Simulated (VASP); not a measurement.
# Al16O25 (a cell with a defect) in VASP: single point with HSE06

Aim: the single point of Al16O25 (a cell with a defect) with HSE06.

Program: VASP 6.6.1. These are calculated values, not measurements. Logs are shortened: lines on timing, memory, paths and dates and some standing lists are left out, and cuts for length are marked.

## Step 1: The cell of the first run

The cell holds a defect, 41 atoms: a = 5.139 Å, b = 10.279 Å, c = 10.279 Å, α = 55.35°, β = 55.35°, γ = 55.35°.

## Step 2: Single point, HSE06

File POSCAR:

```
Al16O25
1.0
    2.3869660000      1.3781150000      4.3378590000
   -4.7739310000      2.7562300000      8.6757180000
    0.0000000000     -5.5124610000      8.6757180000
Al O
16 25
Direct
    0.8453900000      0.4248590000      0.9298000000
    0.8520770000      0.9260330000      0.4236670000
    0.3517390000      0.6794740000      0.6729330000
    0.6534140000      0.8283530000      0.8151840000
    0.8506320000      0.9294730000      0.9213530000
    0.3505810000      0.1767250000      0.1747390000
    0.1466440000      0.0764540000      0.0705800000
    0.6478850000      0.3153280000      0.3248850000
    0.8711460000      0.4300270000      0.4190400000
    0.3481900000      0.1771770000      0.6749260000
    0.3528470000      0.6912460000      0.1562760000
    0.1448890000      0.0740250000      0.5706640000
    0.1428980000      0.5775640000      0.0695330000
    0.6445860000      0.3250600000      0.8232310000
    0.6440910000      0.8271230000      0.3210530000
    0.1293220000      0.5731890000      0.5863760000
    0.5552810000      0.9732050000      0.6217720000
    0.7473270000      0.7251020000      0.5269560000
    0.2558950000      0.7822640000      0.9618260000
    0.9425620000      0.6237390000      0.7789730000
    0.4405750000      0.5299090000      0.8729930000
    0.9462800000      0.1240210000      0.2754220000
    0.7426920000      0.2238530000      0.0301860000
    0.4442070000      0.0280220000      0.3719030000
    0.9397330000      0.1269510000      0.7767890000
    0.9579200000      0.6354090000      0.2636730000
    0.7487140000      0.2225730000      0.5244800000
    0.7578470000      0.7293490000      0.0131690000
    0.0554610000      0.8782780000      0.7174570000
    0.5546580000      0.4742410000      0.1255370000
    0.2496750000      0.2664050000      0.4718640000
    0.0522890000      0.3765400000      0.2208420000
    0.5566380000      0.4737100000      0.6198160000
    0.5538540000      0.9732440000      0.1217260000
    0.4417100000      0.0311330000      0.8714990000
    0.5172150000      0.5925220000      0.3249030000
    0.0442000000      0.3713300000      0.7317500000
    0.0498680000      0.8814280000      0.2163200000
    0.2471380000      0.2794050000      0.9717240000
    0.2400800000      0.7832190000      0.4763290000
    0.3183290000      0.4844570000      0.4252860000
```

File INCAR.step1:

```
ALGO = Normal
EDIFF = 1E-5
ENCUT = 520
GGA = PE
GGA_COMPAT = F
ISIF = 2
ISMEAR = -1
ISYM = 0
LASPH = T
LREAL = Auto
LWAVE = T
NBANDS = 125
NELM = 120
PREC = Accurate
SIGMA = 0.05
```

File INCAR.step2:

```
ALGO = Normal
EDIFF = 1E-6
ENCUT = 520
GGA = PE
GGA_COMPAT = F
HFSCREEN = 0.2079
ISIF = 2
ISMEAR = -1
ISTART = 1
ISYM = 0
LASPH = T
LCHARG = T
LELF = T
LHFCALC = T
LREAL = Auto
LVHAR = T
LWAVE = F
NBANDS = 125
NELM = 120
PREC = Accurate
PRECFOCK = Fast
SIGMA = 0.05
```

File KPOINTS:

```
Automatic mesh
0
Gamma
  1 1 1
  0.25 0.25 0.25
```

Potentials or basis: VASP PAW PBE potentials, release 64 (Al, O).

Started as:

```bash
cat potpaw_PBE.64/Al/POTCAR potpaw_PBE.64/O/POTCAR > POTCAR
cp INCAR.step1 INCAR
mpirun -np 1 vasp_std > vasp.out
cp INCAR.step2 INCAR
mpirun -np 1 vasp_std > vasp.out
```

OUTCAR:

```text
EDIFF = 1E-6
   ENCUT = 520
   GGA = PE
   HFSCREEN = 0.2079
   ISIF = 2
   ISMEAR = -1
   ISTART = 1
   ISYM = 0
   LASPH = T
   LHFCALC = T
   LREAL = Auto
   NELM = 120
   PREC = Accurate
   PRECFOCK = Fast

 ion  position               nearest neighbor table
   1  0.845  0.425  0.930-  30 1.85  39 1.86  20 1.87  37 1.94  23 1.95  21 1.99  14 2.66  16 2.73
                             7 2.77  13 2.79   8 3.19  14 3.24   4 3.27
   2  0.852  0.926  0.424-  40 1.85  22 1.86  17 1.86  18 1.95  38 1.98  24 1.98  15 2.65   7 2.81
                            12 2.81  16 2.81   8 3.16   4 3.19  15 3.22
   3  0.352  0.679  0.673-  18 1.85  29 1.85  21 1.86  40 1.93  20 2.00  33 2.00  16 2.64   4 2.77
                            15 2.80  14 2.82  16 3.17  12 3.19  13 3.21
   4  0.653  0.828  0.815-  17 1.83  19 1.86  20 1.86  28 1.93  29 1.95  35 1.99   5 2.65  11 2.71
                             3 2.77  10 2.77   2 3.19   5 3.25   1 3.27
   5  0.851  0.929  0.921-  25 1.84  34 1.86  19 1.87  28 1.94  35 1.97  29 1.97   4 2.65  12 2.78
                            13 2.80   7 2.80  14 3.21  15 3.24   4 3.25
   6  0.351  0.177  0.175-  23 1.84  24 1.85  32 1.87  39 1.97  22 1.97  34 1.98   7 2.66  15 2.78
                             8 2.79  14 2.79  12 3.21   7 3.23  13 3.24
   7  0.147  0.076  0.071-  38 1.84  35 1.86  23 1.86  22 1.97  39 1.97  34 1.97   6 2.66   1 2.77
                             5 2.80   2 2.81  11 3.15  10 3.21   6 3.23
   8  0.648  0.315  0.325-  22 1.82  31 1.87  30 1.88  41 1.91  27 1.95  32 2.01  36 2.53  10 2.78
                             9 2.78   6 2.79  11 2.99   9 3.13   2 3.16   1 3.19
   9  0.871  0.430  0.419-  31 1.83  33 1.87  26 1.91  36 1.93  32 1.96  27 2.06  41 2.53  13 2.77
                             8 2.78  12 2.82  16 2.95   8 3.13  15 3.21  14 3.26
  10  0.348  0.177  0.675-  35 1.84  27 1.87  37 1.87  25 1.97  17 1.98  31 1.99  12 2.68   4 2.77
                             8 2.78  14 2.80   7 3.21  12 3.23  16 3.23
  11  0.353  0.691  0.156-  36 1.85  28 1.85  38 1.86  19 1.90  26 1.93  30 1.99  41 2.32  13 2.65
                             4 2.71  15 2.82   8 2.99   7 3.15  13 3.21
  12  0.145  0.074  0.571-  29 1.83  27 1.86  24 1.86  31 1.88  17 1.99  25 2.00  10 2.68   5 2.78
                             2 2.81   9 2.82   3 3.19   6 3.21  10 3.23
  13  0.143  0.578  0.070-  21 1.85  28 1.86  32 1.88  26 1.95  19 2.00  30 2.02  11 2.65   9 2.77
                             1 2.79   5 2.80   3 3.21  11 3.21   6 3.24
  14  0.645  0.325  0.823-  25 1.86  39 1.86  33 1.89  37 1.93  21 1.97  23 1.99   1 2.66   6 2.79
                            10 2.80   3 2.82   5 3.21   1 3.24   9 3.26
  15  0.644  0.827  0.321-  34 1.86  26 1.86  40 1.88  24 1.95  38 1.98  18 2.00   2 2.65   6 2.78
                             3 2.80  11 2.82   9 3.21   2 3.22   5 3.24
  16  0.129  0.573  0.586-  41 1.84  18 1.86  37 1.87  20 1.88  33 1.97  40 2.04  36 2.23   3 2.64
                             1 2.73   2 2.81   9 2.95   3 3.17  10 3.23
  17  0.555  0.973  0.622-   4 1.83   2 1.86  10 1.98  12 1.99
  18  0.747  0.725  0.527-   3 1.85  16 1.86   2 1.95  15 2.00
  19  0.256  0.782  0.962-   4 1.86   5 1.87  11 1.90  13 2.00
  20  0.943  0.624  0.779-   4 1.86   1 1.87  16 1.88   3 2.00
  21  0.441  0.530  0.873-  13 1.85   3 1.86  14 1.97   1 1.99
  22  0.946  0.124  0.275-   8 1.82   2 1.86   7 1.97   6 1.97
[... 11 lines left out ...]
  34  0.554  0.973  0.122-  15 1.86   5 1.86   7 1.97   6 1.98
  35  0.442  0.031  0.871-  10 1.84   7 1.86   5 1.97   4 1.99
  36  0.517  0.593  0.325-  41 1.46  11 1.85   9 1.93  16 2.23   8 2.53
  37  0.044  0.371  0.732-  16 1.87  10 1.87  14 1.93   1 1.94
  38  0.050  0.881  0.216-   7 1.84  11 1.86   2 1.98  15 1.98
  39  0.247  0.279  0.972-  14 1.86   1 1.86   7 1.97   6 1.97
  40  0.240  0.783  0.476-   2 1.85  15 1.88   3 1.93  16 2.04
  41  0.318  0.484  0.425-  36 1.46  16 1.84   8 1.91  11 2.32   9 2.53

IMPORTANT INFORMATION: All symmetrisations will be switched off!
NOSYMM: (Re-)initialisation of all symmetry stuff for point group C_1.

----------------------------------------------------------------------------------------

                                     Primitive cell

  volume of cell :     342.4667

  direct lattice vectors                    reciprocal lattice vectors
     2.386966000  1.378115000  4.337859000     0.209470957  0.120938114  0.076842820
    -4.773931000  2.756230000  8.675718000    -0.104735479  0.060469070  0.038421418
     0.000000000 -5.512461000  8.675718000     0.000000000 -0.120938127  0.038421407

  length of vectors
     5.139438524 10.278876584 10.278876840     0.253789141  0.126894579  0.126894582

  position of ions in fractional coordinates (direct lattice)
     0.845390000  0.424859000  0.929800000
     0.852077000  0.926033000  0.423667000
     0.351739000  0.679474000  0.672933000
     0.653414000  0.828353000  0.815184000
     0.850632000  0.929473000  0.921353000
     0.350581000  0.176725000  0.174739000
[... 33 lines left out ...]
     0.240080000  0.783219000  0.476329000
     0.318329000  0.484457000  0.425286000

  ion indices of the primitive-cell ions
   primitive index   ion index
                 1           1
                 2           2
                 3           3
                 4           4
                 5           5
                 6           6
[... 33 lines left out ...]
                40          40
                41          41

----------------------------------------------------------------------------------------

 KPOINTS: Automatic mesh

Automatic generation of k-mesh.
 Grid dimensions read from file:
 generate k-points for:    1    1    1

 Generating k-lattice:

  Cartesian coordinates                     Fractional coordinates (reciprocal lattice)
     0.209470957  0.120938114  0.076842820     1.000000000  0.000000000  0.000000000
    -0.104735479  0.060469070  0.038421418     0.000000000  1.000000000  0.000000000
     0.000000000 -0.120938127  0.038421407     0.000000000  0.000000000  1.000000000

  Length of vectors
     0.253789141  0.126894579  0.126894582

  Shift w.r.t. Gamma in fractional coordinates (k-lattice)
     0.250000000  0.250000000  0.250000000

 Subroutine IBZKPT returns following result:
 ===========================================

 Found      1 irreducible k-points:

 Following reciprocal coordinates:
            Coordinates               Weight
  0.250000  0.250000  0.250000      2.000000
   k-points           NKPTS =      1   k-points in BZ     NKDIM =      2   number of bands    NBANDS=    125
   number of dos      NEDOS =    301   number of ions     NIONS =     41
   total plane-waves  NPLWV = 256000
   dimension x,y,z NGX =    40 NGY =   80 NGZ =   80
   dimension x,y,z NGXF=    80 NGYF=  160 NGZF=  160
   ions per type =              16  25
   NGX,Y,Z   is equivalent  to a cutoff of  12.94, 12.94, 12.94 a.u.
   NGXF,Y,Z  is equivalent  to a cutoff of  25.88, 25.88, 25.88 a.u.
 SYSTEM =  unknown system
   PREC   = accura    normal or accurate (medium, high low for compatibility)
   ISTART =      1    job   : 0-new  1-cont  2-samecut
   ICHARG =      0    charge: 1-file 2-atom 10-const
   ISPIN  =      1    spin polarized calculation?
   LNONCOLLINEAR =      F non collinear calculations
   LSORBIT =      F    spin-orbit coupling
   LASPH  =      T    aspherical Exc in radial PAW
   ENCUT  =  520.0 eV  38.22 Ry    6.18 a.u.   9.56 19.11 19.11*2*pi/ulx,y,z
   NELM   =    120;   NELMIN=  2; NELMDL=  0     # of ELM steps
   EDIFF  = 0.1E-05   stopping-criterion for ELM
   LREAL  =      T    real-space projection
   EDIFFG = 0.1E-04   stopping-criterion for IOM
   NSW    =      0    number of steps for IOM
   IBRION =     -1    ionic relax: 0-MD 1-quasi-New 2-CG
   NFREE  =      0    steps in history (QN), initial steepest desc. (CG)
   ISIF   =      2    stress and relaxation
   ISYM   =      0    0-nonsym 1-usesym 2-fastsym
   POTIM  = 0.5000    time-step for ionic-motion
   TEBEG  =    0.0;   TEEND  =   0.0 temperature during run
   PSTRESS=    0.0 pullay stress
   NELECT =     198.0000    total number of electrons
   NUPDOWN=      -1.0000    fix difference up-down
   EMIN   =  10.00;   EMAX   =-10.00  energy-range for DOS
   EFERMI =   0.00;   METHOD = LEGACY
   ISMEAR =    -1;   SIGMA  =   0.05  broadening in eV -4-tet -1-fermi 0-gaus
   EFERMI_NEDOS =   21; number of points for ismear=-14 and -15
   IALGO  =     38    algorithm
   IMIX   =      1    mixing-type and parameters
     AMIX     =   0.40;   BMIX     =  1.00
     AMIX_MAG =   1.60;   BMIX_MAG =  1.00
  volume/ion in A,a.u.               =       8.35        56.37
  Fermi-wavevector in a.u.,A,eV,Ry     =   1.363820  2.577246 25.306910  1.860005
  Thomas-Fermi vector in A             =   2.490190
   LORBIT       =      0    0 simple, 1 ext, 2 COOP (PROOUT), +10 PAW based schemes
   GGA     = PE    functional components
   LHFCALC =     T    Hartree Fock is set to
   PRECFOCK=fast      Normal, Fast or Accurate (Low or Medium for compatibility)
   ENCUT4O =  -1.0   cutoff for four orbital integrals eV
   NKREDX  =     1    reduce k-point grid by
   NKREDY  =     1    reduce k-point grid by
   NKREDZ  =     1    reduce k-point grid by
   AEXX    =    0.2500 exact exchange contribution
   HFSCREEN=    0.2079 screening length (either q_TF or 0.3 A-1)
   HFSCREENC=   0.2079 screening length for correlation (either q_TF or 0.3 A-1)
   ENCUTFOCK=  -1.0 apply spherical cutoff to Coloumb kernel
   IVDW    =     0    specifies the selected vdW correction
   LEPSILON=     F    determine dielectric tensor
   LRPA    =     F    only Hartree local field effects (RPA)
 non-spin polarized calculation
  energy-cutoff  :      520.00
  volume of cell :      342.47
 maximum number of plane-waves:      9228
 NGX is ok and might be reduce to    40
  NGX = 20; NGY = 40; NGZ = 40

 number of electron     198.0000003 magnetization

 Free energy of the ion-electron system (eV)
  ---------------------------------------------------
  ext. energy  EPLUGINS =         0.00000000
  ---------------------------------------------------
  free energy    TOTEN  =      -364.30736431 eV

  energy without entropy =     -364.30736431  energy(sigma->0) =     -364.30736431

 E-fermi :   6.6621     XC(G=0):  -9.6441

 val. band max:        5.4425640657   @ k =   0.2500   0.2500   0.2500
 cond. band min:      12.9772069335   @ k =   0.2500   0.2500   0.2500
 fundamental gap:      7.5346428677
 Fermi energy:         6.6620578172

 k-point     1 :       0.2500    0.2500    0.2500
  band No.  band energies     occupation
      1     -18.5140      2.00000
      2     -15.5979      2.00000
      3     -14.6963      2.00000
      4     -14.6172      2.00000
      5     -14.5994      2.00000
      6     -14.5181      2.00000
[... 103 lines left out ...]
    110      16.9578      0.00000
    111      17.0824      0.00000
 [bands above 111 left out]

------------------------ aborting loop because EDIFF is reached ----------------------------------------

  FORCE on cell =-STRESS in cart. coord.  units (eV):
  Direction    XX          YY          ZZ          XY          YZ          ZX
  --------------------------------------------------------------------------------------
  -------------------------------------------------------------------------------------
  Total        3.8221326      9.0307653      3.7254657     -0.9263021      1.3881623     -0.3931480
  in kB       17.8812534     42.2490323     17.4290122     -4.3335607      6.4943018     -1.8392818
  external PRESSURE =      25.8530993 kB  Pullay stress =       0.0000000 kB

 VOLUME and BASIS-vectors are now :
 -----------------------------------------------------------------------------
  energy-cutoff  :      520.00
  volume of cell :      342.47
      direct lattice vectors                 reciprocal lattice vectors
     2.386966000  1.378115000  4.337859000     0.209470957  0.120938114  0.076842820
    -4.773931000  2.756230000  8.675718000    -0.104735479  0.060469070  0.038421418
     0.000000000 -5.512461000  8.675718000     0.000000000 -0.120938127  0.038421407

 POSITION                                       TOTAL-FORCE (eV/Angst)
 -----------------------------------------------------------------------------------
     -0.01033     -2.78943     15.41982         0.010059      0.005534     -0.021251
     -2.38694      1.39117     15.40581        -0.017203     -0.001780     -0.014383
     -2.40417     -1.35199     13.25890        -0.033160      0.004540      0.000351
     -2.39482     -1.31006     17.09328         0.002323     -0.014584      0.018469
     -2.40681     -1.34481     19.74717         0.011055     -0.000692     -0.024329
     -0.00685      0.00699      4.56997         0.013554     -0.001378     -0.014553
[... 33 lines left out ...]
     -3.16597     -0.13616     11.96892         0.016366      0.024336     -0.005422
     -1.55292     -0.57040      9.27354        -0.022146      0.498067      0.592469
 -----------------------------------------------------------------------------------
    total drift:                                0.013332     -0.007345      0.002497

  FREE ENERGIE OF THE ION-ELECTRON SYSTEM (eV)
  ---------------------------------------------------
  free  energy   TOTEN  =      -364.3073643070 eV

  energy  without entropy=     -364.3073643070  energy(sigma->0) =     -364.30736431
```

Run time: 28 min. Hardware: 1 thread of Intel Xeon 8259CL, shared host; peak memory 0.74 GiB.

What came out:

```yaml
Free_energy: -364.3074 eV
Pressure: 2.6 GPa
Largest_force: 0.783 eV/Å
Band_gap_on_the_k_mesh: 7.53 eV
```

Forces on the atoms (eV/Å):
```
Al   0.010  0.006 -0.021
Al  -0.017 -0.002 -0.014
Al  -0.033  0.005  0.000
Al   0.002 -0.015  0.018
Al   0.011 -0.001 -0.024
Al   0.014 -0.001 -0.015
Al   0.012 -0.013  0.019
Al   0.014 -0.040 -0.037
Al   0.038  0.042  0.027
Al   0.009 -0.028 -0.037
Al  -0.048  0.019 -0.037
Al  -0.011  0.045  0.039
Al  -0.024  0.001  0.027
Al   0.020 -0.002  0.030
Al   0.016  0.035  0.014
Al  -0.031 -0.066 -0.003
O    0.048 -0.013  0.021
O    0.021 -0.041  0.007
O   -0.007  0.001  0.041
O    0.004  0.025 -0.040
O   -0.022  0.000 -0.004
O   -0.040 -0.022  0.020
O    0.008 -0.018  0.000
O   -0.019  0.000 -0.024
O   -0.023 -0.036  0.006
O    0.050  0.040  0.089
O   -0.011 -0.022 -0.028
O   -0.003 -0.001  0.000
O    0.000  0.037 -0.014
O    0.055  0.009 -0.004
O   -0.020 -0.026 -0.073
O   -0.003 -0.002  0.016
O    0.016  0.016 -0.025
O    0.009  0.004  0.001
O   -0.038  0.015  0.003
O   -0.005 -0.523 -0.582
O   -0.005 -0.007 -0.004
O    0.012  0.039  0.019
O   -0.004  0.017  0.003
O    0.016  0.024 -0.005
O   -0.022  0.498  0.592
```

Stress tensor (GPa, compression positive):
```
 1.79 -0.43 -0.18
-0.43  4.22  0.65
-0.18  0.65  1.74
```

Levels at points of the mesh, in eV from the valence-band top:
```tsv
k point	band 97	band 98	band 99	band 100	band 101	band 102
(0.25, 0.25, 0.25)	-0.65	-0.14	0.00	7.53	8.48	10.67
```

Caveat: the k points lie up to 1.23 Å⁻¹ apart, too coarse for converged energies, forces and pressures; the PAW data sets were made with another functional, which shifts forces and pressure a little.
